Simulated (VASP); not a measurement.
OSZICAR of a VASP run for the elastic constants of Eu by finite differences (IBRION = 6), without spin polarization. The cell was relaxed beforehand in the simple-cubic structure (space group Pm-3m); the steps here are small displacements and strains of it, not a relaxation:

OSZICAR:
```
...
DAV:   5    -0.186447494909E+01   -0.12740E-02   -0.31297E-04  1080   0.107E-01    0.192E-02
DAV:   6    -0.186469256953E+01   -0.21762E-03   -0.10881E-05   928   0.202E-02    0.131E-03
DAV:   7    -0.186470001675E+01   -0.74472E-05   -0.33876E-07  1008   0.553E-03    0.892E-04
DAV:   8    -0.186470434018E+01   -0.43234E-05   -0.23307E-08   456   0.165E-03    0.912E-05
DAV:   9    -0.186470429404E+01    0.46137E-07   -0.20438E-09   600   0.549E-04
   4 F= -.18647043E+01 E0= -.18647042E+01  d E =-.164153E-06
       N       E                     dE             d eps       ncg     rms          rms(c)
DAV:   1    -0.191788100557E+01   -0.53177E-01   -0.12909E+00   968   0.104E+01    0.102E+00
DAV:   2    -0.188009112716E+01    0.37790E-01   -0.44634E-02  1032   0.175E+00    0.518E-01
DAV:   3    -0.186429925558E+01    0.15792E-01   -0.49165E-02  1048   0.170E+00    0.235E-01
DAV:   4    -0.186430618803E+01   -0.69324E-05   -0.50249E-04   752   0.192E-01    0.131E-01
DAV:   5    -0.186429695231E+01    0.92357E-05   -0.93835E-05   984   0.951E-02    0.816E-03
DAV:   6    -0.186429584316E+01    0.11092E-05   -0.15262E-06   760   0.849E-03    0.329E-03
DAV:   7    -0.186429550840E+01    0.33476E-06   -0.53190E-07  1048   0.702E-03    0.732E-04
DAV:   8    -0.186429551553E+01   -0.71288E-08   -0.11946E-08   472   0.101E-03
   5 F= -.18642955E+01 E0= -.18642954E+01  d E =-.276274E-06
       N       E                     dE             d eps       ncg     rms          rms(c)
DAV:   1    -0.190843321229E+01   -0.44138E-01   -0.86078E-01   912   0.935E+00    0.757E-01
DAV:   2    -0.188303421004E+01    0.25399E-01   -0.26955E-02  1040   0.167E+00    0.407E-01
DAV:   3    -0.186685491050E+01    0.16179E-01   -0.34723E-02   984   0.175E+00    0.213E-01
DAV:   4    -0.186652035171E+01    0.33456E-03   -0.39775E-04   944   0.184E-01    0.154E-01
DAV:   5    -0.186487716889E+01    0.16432E-02   -0.58839E-04   936   0.130E-01    0.130E-02
DAV:   6    -0.186475993255E+01    0.11724E-03   -0.84565E-06   976   0.247E-02    0.620E-03
DAV:   7    -0.186471045356E+01    0.49479E-04   -0.76982E-07   872   0.619E-03    0.933E-04
DAV:   8    -0.186470565159E+01    0.48020E-05   -0.20222E-08   536   0.137E-03    0.291E-04
DAV:   9    -0.186470417476E+01    0.14768E-05   -0.45828E-09   552   0.762E-04    0.470E-05
DAV:  10    -0.186470431905E+01   -0.14429E-06   -0.68220E-10   480   0.393E-04    0.122E-05
DAV:  11    -0.186470430052E+01    0.18532E-07   -0.21698E-10   464   0.179E-04
   6 F= -.18647043E+01 E0= -.18647042E+01  d E =-.164147E-06
       N       E                     dE             d eps       ncg     rms          rms(c)
DAV:   1    -0.191816537794E+01   -0.53461E-01   -0.11593E+00   952   0.965E+00    0.102E+00
DAV:   2    -0.188003330160E+01    0.38132E-01   -0.42879E-02   992   0.170E+00    0.518E-01
DAV:   3    -0.186430133691E+01    0.15732E-01   -0.48946E-02  1056   0.170E+00    0.235E-01
DAV:   4    -0.186430619863E+01   -0.48617E-05   -0.47559E-04   720   0.187E-01    0.129E-01
DAV:   5    -0.186429704932E+01    0.91493E-05   -0.92264E-05  1000   0.934E-02    0.816E-03
DAV:   6    -0.186429586209E+01    0.11872E-05   -0.15526E-06   776   0.852E-03    0.301E-03
DAV:   7    -0.186429556697E+01    0.29511E-06   -0.48629E-07  1056   0.678E-03    0.724E-04
DAV:   8    -0.186429557655E+01   -0.95769E-08   -0.12585E-08   408   0.105E-03
   7 F= -.18642956E+01 E0= -.18642954E+01  d E =-.276274E-06
       N       E                     dE             d eps       ncg     rms          rms(c)
DAV:   1    -0.188165074659E+01   -0.17355E-01   -0.43257E-01  2480   0.559E+00    0.557E-01
DAV:   2    -0.187053933042E+01    0.11111E-01   -0.13890E-02  2608   0.970E-01    0.288E-01
DAV:   3    -0.186598851081E+01    0.45508E-02   -0.13678E-02  2640   0.907E-01    0.119E-01
DAV:   4    -0.186597157122E+01    0.16940E-04   -0.16281E-04  2120   0.108E-01    0.621E-02
DAV:   5    -0.186595827038E+01    0.13301E-04   -0.27393E-05  2864   0.593E-02    0.382E-03
DAV:   6    -0.186595841010E+01   -0.13973E-06   -0.55114E-07  1736   0.640E-03    0.153E-03
DAV:   7    -0.186595847775E+01   -0.67650E-07   -0.34923E-08  1784   0.219E-03
   8 F= -.18659585E+01 E0= -.18659575E+01  d E =-.201453E-05
       N       E                     dE             d eps       ncg     rms          rms(c)
DAV:   1    -0.187253506665E+01   -0.65767E-02   -0.22965E-01  2432   0.370E+00    0.427E-01
DAV:   2    -0.186840288261E+01    0.41322E-02   -0.29692E-03  2696   0.572E-01    0.253E-01
DAV:   3    -0.186594356373E+01    0.24593E-02   -0.25891E-03  2920   0.622E-01    0.163E-02
DAV:   4    -0.186595810015E+01   -0.14536E-04   -0.14293E-04  1728   0.938E-02    0.105E-02
DAV:   5    -0.186595856621E+01   -0.46606E-06   -0.19468E-06  2880   0.182E-02    0.205E-03
DAV:   6    -0.186595845223E+01    0.11398E-06   -0.12382E-07  1616   0.449E-03    0.491E-04
DAV:   7    -0.186595846099E+01   -0.87584E-08   -0.17893E-08  1160   0.137E-03
   9 F= -.18659585E+01 E0= -.18659575E+01  d E =-.201562E-05
       N       E                     dE             d eps       ncg     rms          rms(c)
DAV:   1    -0.186905910631E+01   -0.31007E-02   -0.21944E-01  2528   0.365E+00    0.294E-01
DAV:   2    -0.186720145798E+01    0.18576E-02   -0.23880E-03  2592   0.487E-01    0.175E-01
DAV:   3    -0.186594009812E+01    0.12614E-02   -0.12377E-03  2944   0.463E-01    0.153E-02
DAV:   4    -0.186595205372E+01   -0.11956E-04   -0.90878E-05  1808   0.798E-02    0.106E-02
DAV:   5    -0.186595889515E+01   -0.68414E-05   -0.25792E-06  2960   0.214E-02    0.249E-03
DAV:   6    -0.186595823498E+01    0.66017E-06   -0.18067E-07  1856   0.471E-03    0.479E-04
DAV:   7    -0.186595844439E+01   -0.20940E-06   -0.12826E-08  1240   0.115E-03    0.523E-05
DAV:   8    -0.186595845277E+01   -0.83829E-08   -0.17063E-09  1144   0.572E-04
  10 F= -.18659585E+01 E0= -.18659574E+01  d E =-.201552E-05
       N       E                     dE             d eps       ncg     rms          rms(c)
DAV:   1    -0.187257647460E+01   -0.66180E-02   -0.25033E-01  2496   0.377E+00    0.427E-01
DAV:   2    -0.186839783798E+01    0.41786E-02   -0.26455E-03  2672   0.544E-01    0.253E-01
DAV:   3    -0.186594497287E+01    0.24529E-02   -0.25930E-03  2984   0.620E-01    0.159E-02
DAV:   4    -0.186595811419E+01   -0.13141E-04   -0.12817E-04  1720   0.902E-02    0.980E-03
DAV:   5    -0.186595852883E+01   -0.41463E-06   -0.17823E-06  2848   0.172E-02    0.171E-03
DAV:   6    -0.186595845287E+01    0.75952E-07   -0.83439E-08  1400   0.382E-03
  11 F= -.18659585E+01 E0= -.18659574E+01  d E =-.201602E-05
       N       E                     dE             d eps       ncg     rms          rms(c)
DAV:   1    -0.186631661511E+01   -0.35809E-03   -0.22544E-01  2488   0.353E+00    0.292E-01
DAV:   2    -0.186541511030E+01    0.90150E-03   -0.20610E-03  2624   0.449E-01    0.175E-01
DAV:   3    -0.186580365904E+01   -0.38855E-03   -0.12628E-03  3008   0.460E-01    0.142E-02
DAV:   4    -0.186588577177E+01   -0.82113E-04   -0.82700E-05  1776   0.774E-02    0.866E-03
DAV:   5    -0.186594840194E+01   -0.62630E-04   -0.25172E-06  2992   0.183E-02    0.148E-03
DAV:   6    -0.186595738133E+01   -0.89794E-05   -0.14545E-07  1448   0.379E-03    0.616E-04
DAV:   7    -0.186595853195E+01   -0.11506E-05   -0.13554E-08  1264   0.150E-03    0.816E-05
DAV:   8    -0.186595849491E+01    0.37041E-07   -0.21773E-09  1144   0.603E-04
  12 F= -.18659585E+01 E0= -.18659575E+01  d E =-.201534E-05
       N       E                     dE             d eps       ncg     rms          rms(c)
DAV:   1    -0.187254162855E+01   -0.65831E-02   -0.24942E-01  2560   0.383E+00    0.427E-01
DAV:   2    -0.186839770024E+01    0.41439E-02   -0.29646E-03  2600   0.562E-01    0.253E-01
DAV:   3    -0.186594541063E+01    0.24523E-02   -0.26353E-03  2976   0.624E-01    0.166E-02
DAV:   4    -0.186595812283E+01   -0.12712E-04   -0.12540E-04  1760   0.901E-02    0.979E-03
DAV:   5    -0.186595852427E+01   -0.40144E-06   -0.17778E-06  2760   0.166E-02    0.177E-03
DAV:   6    -0.186595845185E+01    0.72426E-07   -0.78626E-08  1448   0.376E-03
  13 F= -.18659585E+01 E0= -.18659574E+01  d E =-.201599E-05
       N       E                     dE             d eps       ncg     rms          rms(c)
DAV:   1    -0.186407043389E+01    0.18881E-02   -0.42384E-01   488   0.684E+00    0.195E-01
DAV:   2    -0.186486423237E+01   -0.79380E-03   -0.89481E-03   400   0.902E-01    0.122E-01
DAV:   3    -0.186578144229E+01   -0.91721E-03   -0.79441E-04   608   0.402E-01    0.865E-03
DAV:   4    -0.186581526743E+01   -0.33825E-04   -0.48747E-05   328   0.582E-02    0.483E-03
DAV:   5    -0.186582887589E+01   -0.13608E-04   -0.55315E-07   568   0.810E-03    0.241E-04
DAV:   6    -0.186582888183E+01   -0.59372E-08   -0.15133E-09   256   0.415E-04
  14 F= -.18658289E+01 E0= -.18658288E+01  d E =-.864957E-07
       N       E                     dE             d eps       ncg     rms          rms(c)
DAV:   1    -0.186256432139E+01    0.32646E-02   -0.12427E+00   440   0.125E+01    0.405E-02
DAV:   2    -0.186580714003E+01   -0.32428E-02   -0.32410E-02   384   0.174E+00    0.235E-02
DAV:   3    -0.186583176727E+01   -0.24627E-04   -0.42812E-04   544   0.279E-01    0.814E-03
DAV:   4    -0.186582913173E+01    0.26355E-05   -0.95309E-06   472   0.622E-02    0.988E-04
DAV:   5    -0.186582894934E+01    0.18239E-06   -0.20226E-07   424   0.511E-03    0.373E-04
DAV:   6    -0.186582883662E+01    0.11272E-06   -0.26735E-08   288   0.258E-03    0.123E-04
DAV:   7    -0.186582881809E+01    0.18526E-07   -0.57834E-09   240   0.958E-04
  15 F= -.18658288E+01 E0= -.18658288E+01  d E =-.864947E-07
```

Q: Which electronic solver shows in the log?

A: It is blocked Davidson (ALGO = Normal, or the opening steps of other solvers). The INCAR had ALGO = Normal.

Q: Can the final energy be trusted as converged?

A: Only as far as self-consistency goes: the last step met its threshold. It belongs to a cell with its one atom displaced by 0.015 Å, and one run can't show whether the 7×7×7 k-mesh is dense enough. The settings were EDIFF = 1E-7, NELM = 100 (PBEsol GGA, plane waves, VASP's PBE PAW potentials (set 64)). The 4f electrons are frozen in the core of the lanthanide potential, so the 4f levels and their magnetism are missing.

The structure was generated: Eu was put into the simple-cubic type (Pm-3m), which need not be its known phase. It was relaxed first, which changed the volume by -34 %.
